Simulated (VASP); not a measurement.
Method: PBE GGA, VASP's PBE PAW potentials (set 64) (plane waves; VASP).

The input files of a VASP run:

**POSCAR**
```
Au
1
   -0.0000000000     2.0767990543     2.0767990543
    2.0767990543     0.0000000000     2.0767990543
    2.0767990543     2.0767990543    -0.0000000000
Au
1
Direct
  0.0000000000   0.0000000000   0.0000000000
```

**INCAR**
```
SYSTEM = Au
PREC = Accurate
ENCUT = 400
EDIFF = 1E-6
NELM = 100
ALGO = Normal
LREAL = .FALSE.
LASPH = .TRUE.
ISMEAR = 1
SIGMA = 0.1
GGA = PE
LMAXMIX = 6
LWAVE = .FALSE.
LCHARG = .FALSE.
IBRION = 2
ISIF = 3
NSW = 60
EDIFFG = -0.01
```

**KPOINTS**
```
Automatic mesh
0
Gamma
14 14 14
0 0 0
```

POTCAR, in this order: Au (PBE.64 set). Program: vasp_std.

Unless said otherwise, spin-orbit coupling is left out, though it shifts the bands of the heavy elements here.

**Question.** Estimate the energy per atom (σ→0), band gap (on the k-mesh).

**Answer.** 
- energy per atom (σ→0): -3.218 eV/atom
- band gap (on the k-mesh): none (metal, semimetal or under 0.01 eV)

OSZICAR:
```
...
   2 F= -.32179283E+01 E0= -.32181365E+01  d E =0.359601E-05
       N       E                     dE             d eps       ncg     rms          rms(c)
DAV:   1    -0.321802928124E+01   -0.10096E-03   -0.19466E-03  1906   0.490E-01    0.589E-02
DAV:   2    -0.321793644660E+01    0.92835E-04   -0.31932E-04  1887   0.171E-01    0.229E-02
DAV:   3    -0.321793377277E+01    0.26738E-05   -0.16717E-05  1899   0.372E-02    0.174E-02
DAV:   4    -0.321793480169E+01   -0.10289E-05   -0.64780E-07  1709   0.655E-03    0.431E-04
DAV:   5    -0.321793483488E+01   -0.33191E-07   -0.16936E-08   936   0.124E-03
   3 F= -.32179348E+01 E0= -.32181448E+01  d E =-.298441E-05
```

The compound is Au in the fcc structure. This run relaxes it. Symmetry was kept, so distortions that lower it aren't found. The start is the result of an earlier pass.
